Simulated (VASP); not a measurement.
A convergence study with VASP on WSi$_{2}$ (MoSi2 type): a few settings are varied, all else stays as given below, so the limit is that of these other settings. The cell's lengths are 1 % over those of the tabulated start and one atom is moved, so it is off equilibrium.

```xyz
3
Lattice="-1.6211 1.6211 3.9541 1.6211 -1.6211 3.9541 1.6211 1.6211 -3.9541" Properties=species:S:1:pos:R:3 pbc="T T T"
Si     0.0000     0.0000     5.2590
Si     0.0000     0.0000     2.6493
W      0.0606     0.0000     0.0000
```

Computed with PBE GGA, VASP's PBE PAW potentials (set 64) (plane waves; VASP 6.6.1). The last row used: ADDGRID = .TRUE., 500 eV cut-off, 15×15×15 Γ-centred mesh, first-order Methfessel-Paxton smearing of 0.10 eV, potentials Si W_sv.

```csv
setting,E (eV/atom),pressure (GPa),largest force (eV/Å),plane waves
"ADDGRID = unset, ENCUT = 200, PREC = Low",(withheld),-5.47,(withheld),279
"ADDGRID = unset, ENCUT = 200, PREC = Normal",-8.2283,-5.47,0.567,279
"ADDGRID = .TRUE., ENCUT = 200, PREC = Normal",-8.2283,-5.47,0.567,279
"ADDGRID = .TRUE., ENCUT = 200, PREC = Accurate",(withheld),(withheld),0.567,279
"ADDGRID = unset, ENCUT = 300, PREC = Low",-8.2587,-2.96,0.586,507
"ADDGRID = unset, ENCUT = 300, PREC = Normal",-8.2585,-2.96,0.586,507
"ADDGRID = .TRUE., ENCUT = 300, PREC = Normal",-8.2585,-2.96,0.585,507
"ADDGRID = .TRUE., ENCUT = 300, PREC = Accurate",-8.2585,-2.96,0.585,507
"ADDGRID = unset, ENCUT = 400, PREC = Low",-8.2641,-2.47,0.584,775
"ADDGRID = unset, ENCUT = 400, PREC = Normal",-8.2639,-2.48,0.583,775
"ADDGRID = .TRUE., ENCUT = 400, PREC = Normal",-8.2639,-2.48,0.583,775
"ADDGRID = .TRUE., ENCUT = 400, PREC = Accurate",-8.2639,-2.48,0.583,775
"ADDGRID = unset, ENCUT = 500, PREC = Low",-8.2642,-2.45,0.582,1071
"ADDGRID = unset, ENCUT = 500, PREC = Normal",-8.2641,-2.45,0.583,1071
"ADDGRID = .TRUE., ENCUT = 500, PREC = Normal",-8.2641,-2.45,0.583,1071
"ADDGRID = .TRUE., ENCUT = 500, PREC = Accurate",-8.2641,-2.45,0.583,1071
```

Q: Fill in the missing entries.

A: 
- ADDGRID = unset, ENCUT = 200, PREC = Low, E (eV/atom): -8.2285
- ADDGRID = unset, ENCUT = 200, PREC = Low, largest force (eV/Å): 0.568
- ADDGRID = .TRUE., ENCUT = 200, PREC = Accurate, E (eV/atom): -8.2280
- ADDGRID = .TRUE., ENCUT = 200, PREC = Accurate, pressure (GPa): -5.46

Left out are rungs that failed or repeat a setting and relaxations that didn't move; long series are thinned to 24 rows.

The compound is WSi2 in the MoSi2 type structure. The cell was not relaxed at this level, it is distorted from the ideal structure.
